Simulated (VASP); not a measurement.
Given:

```xyz
3
Lattice="1.5041 -2.6051 0.0000 1.5041 2.6051 0.0000 0.0000 0.0000 3.2858" Properties=species:S:1:pos:R:3 pbc="T T T"
Al     0.0000     0.0000     0.0000
B      1.5041     0.8684     1.6429
B      1.5041    -0.8684     1.6429
```

The numbers are results of vdW-DF-cx, VASP's PBE PAW potentials (set 64) (plane waves; VASP), not measurements. Run with 520 eV cut-off, Gaussian smearing of 0.050 eV, potentials Al B.

Problem. Give the energies of bands 2 to 7 at the high-symmetry points, in eV from the Fermi level.

Solution. 
```tsv
band	Γ	M	K	A	L	H
2	-5.30	-11.13	-10.00	-11.37	-9.65	-8.43
3	-1.67	-4.71	-9.37	-1.03	-6.97	-8.15
4	-1.67	-1.53	0.16	-1.03	-5.15	-5.28
5	-0.81	0.93	0.16	4.44	-4.03	-5.28
6	3.32	1.27	4.07	4.44	3.61	-1.68
7	3.32	3.15	4.07	6.37	4.69	8.84
```

It has no gap at this level: it comes out as a metal or semimetal.

The compound is AlB2 in the AlB2 type structure. It was relaxed first. The electron count is odd and the run is not spin-polarised, which forces a metal.
